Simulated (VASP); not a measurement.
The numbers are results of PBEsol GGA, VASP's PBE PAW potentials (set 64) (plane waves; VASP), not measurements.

VASP input:

File KPOINTS:
```
k-points along high-symmetry lines
10
Line-mode
Reciprocal
  0.000000   0.000000   0.000000 ! GAMMA
  0.500000   0.000000   0.000000 ! M

  0.500000   0.000000   0.000000 ! M
  0.333333   0.333333   0.000000 ! K

  0.333333   0.333333   0.000000 ! K
  0.000000   0.000000   0.000000 ! GAMMA

  0.000000   0.000000   0.000000 ! GAMMA
  0.000000   0.000000   0.500000 ! A

  0.000000   0.000000   0.500000 ! A
  0.500000   0.000000   0.500000 ! L

  0.500000   0.000000   0.500000 ! L
  0.333333   0.333333   0.500000 ! H

  0.333333   0.333333   0.500000 ! H
  0.000000   0.000000   0.500000 ! A

  0.500000   0.000000   0.500000 ! L
  0.500000   0.000000   0.000000 ! M

  0.333333   0.333333   0.500000 ! H
  0.333333   0.333333   0.000000 ! K
```

**INCAR**
```
! general
SYSTEM  = NbSi
PREC    = Accurate
ENCUT   = 400
LREAL   = .FALSE.
LASPH   = .TRUE.
ICHARG  = 11

! electronic loop
EDIFF   = 1E-7
NELM    = 100
ALGO    = Normal
LMAXMIX = 4

! smearing
ISMEAR  = 0
SIGMA   = 0.05

! functional
GGA     = PS

! output
LWAVE   = .FALSE.
LCHARG  = .FALSE.
LORBIT  = 11
```

POSCAR:
```
NbSi
1.0
  3.0051809210   0.0000000000   0.0000000000
 -1.5025904605   2.6025630802   0.0000000000
  0.0000000000   0.0000000000   8.0294583364
Nb Si
2 2
Cart
  0.0000000000   0.0000000000   8.0294583364
  0.0000000000   0.0000000000   4.0147291682
 -0.0000015026   1.7350429210   2.0073645841
  1.5025919631   0.8675201592   6.0220937523
```

POTCAR, in this order: Nb_sv Si (PBE.64 set). Program: vasp_std. Read from the step before: CHGCAR.

The run wrote:

OSZICAR:
```
       N       E                     dE             d eps       ncg     rms          rms(c)
DAV:   1     0.271356542838E+03    0.27136E+03   -0.16001E+04  3844   0.132E+03
DAV:   2    -0.144403075185E+02   -0.28580E+03   -0.27908E+03  4772   0.482E+02
DAV:   3    -0.343185064304E+02   -0.19878E+02   -0.19182E+02  6972   0.917E+01
DAV:   4    -0.353269339849E+02   -0.10084E+01   -0.98383E+00  5485   0.179E+01
DAV:   5    -0.353775937626E+02   -0.50660E-01   -0.49635E-01  6134   0.388E+00
DAV:   6    -0.353808363443E+02   -0.32426E-02   -0.32101E-02  5520   0.744E-01
DAV:   7    -0.353810514285E+02   -0.21508E-03   -0.21450E-03  6239   0.169E-01
DAV:   8    -0.353810774714E+02   -0.26043E-04   -0.26004E-04  5693   0.374E-02
DAV:   9    -0.353810805772E+02   -0.31058E-05   -0.31064E-05  4420   0.951E-03
DAV:  10    -0.353810811061E+02   -0.52884E-06   -0.52903E-06  3987   0.281E-03
DAV:  11    -0.353810811979E+02   -0.91827E-07   -0.90507E-07  3413   0.114E-03
   1 F= -.35381081E+02 E0= -.35378317E+02  d E =-.552907E-02
```

**OUTCAR**
```
 val. band max:       11.0349143718   @ k =   0.0000   0.0000   0.4444

 cond. band min:      11.0597334941   @ k =   0.0000   0.0000   0.3889



 k-point     1 :       0.0000    0.0000    0.0000
  band No.  band energies     occupation
      1     -43.5515      2.00000
      2     -43.5494      2.00000
      3     -19.8948      2.00000
      4     -19.8272      2.00000
      5     -19.1713      2.00000
      6     -19.1713      2.00000
      7     -19.1688      2.00000
      8     -19.1688      2.00000
      9      -0.2619      2.00000
     10       1.3235      2.00000
     11       4.8311      2.00000
     12       7.6100      2.00000
     13       9.6044      2.00000
     14      10.3313      2.00000
     15      10.8691      2.00000
     16      10.8691      2.00000
     17      11.1598      0.00084
     18      11.1598      0.00084
     19      12.6151      0.00000
     20      12.6152      0.00000
     21      13.4155      0.00000

 k-point     2 :       0.0556    0.0000    0.0000
  band No.  band energies     occupation
      1     -43.5478      2.00000
      2     -43.5458      2.00000
      3     -19.8896      2.00000
      4     -19.8227      2.00000
      5     -19.1998      2.00000
      6     -19.1972      2.00000
      7     -19.1777      2.00000
      8     -19.1752      2.00000
      9      -0.1891      2.00000
     10       1.3638      2.00000
     11       4.9287      2.00000
     12       7.6957      2.00000
     13       9.4560      2.00000
     14      10.3792      2.00000
     15      10.7190      2.00000
     16      10.9452      1.99367
     17      11.1120      0.04686
     18      11.2478      0.00000
     19      12.4331      0.00000
     20      12.5324      0.00000
     21      13.4373      0.00000

 k-point     3 :       0.1111    0.0000    0.0000
  band No.  band energies     occupation
      1     -43.5373      2.00000
      2     -43.5353      2.00000
      3     -19.8744      2.00000
      4     -19.8093      2.00000
...
```

The density is held fixed in this step, so its total energy and stress have no physical meaning. The bands are those of a metal: the lines "val. band max" and "cond. band min" give only the levels next to the Fermi level on this path, not the edges of a gap.

The structure was generated: NbSi was put into the NiAs type type (P6_3/mmc), which need not be its known phase. It was relaxed first, which changed the volume by -38 %.
